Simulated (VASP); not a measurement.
TcS2, 3 atoms in the cell. Symmetry: R-3m, No. 166, trigonal system. The conventional cell has a = 3.666 Å, b = 3.666 Å, c = 16.625 Å, α = 90.00°, β = 90.00°, γ = 120.00°. Tc (site symmetry -3m) has 6 S at 2.51 Å as nearest neighbours. Around S (site symmetry 3m) lie 3 Tc at 2.51 Å. The cell was built by a generator and needn't be a form met in nature.

* Program: VASP 6.6.1
* Task: single point
* Functional: LDA
* Potentials or basis: VASP PAW LDA potentials, release 64 (Tc_pv, S)
* Cutoff: 520 eV
* k mesh: 6 × 6 × 6
* Occupations: gaussian, width 0.05 eV
* Spin: collinear spin, random start
* Starting moments: [-0.32, 0.0, 0.0] μB
* Hubbard terms: Tc d U = 6 eV
* Further INCAR settings: ALGO = Normal; EDIFF = 1e-06

Potentials or basis: VASP PAW LDA potentials, release 64 (Tc_pv, S).

The run is started by

```bash
$ cat potpaw_LDA.64/Tc_pv/POTCAR potpaw_LDA.64/S/POTCAR > POTCAR
$ mpirun -np 1 vasp_std > vasp.out
```

Hardware: 1 thread of Intel(R) Xeon(R) Platinum 8375C CPU @ 2.90GHz (Ice Lake), with other jobs on the host.

Q: Estimate the wall time of this run.

A: Run time: 2.5 min on 1 thread of Intel(R) Xeon(R) Platinum 8375C CPU @ 2.90GHz (Ice Lake), with other jobs on the host, peak memory 0.28 GiB. Counts: scf iterations 19, k points 32.
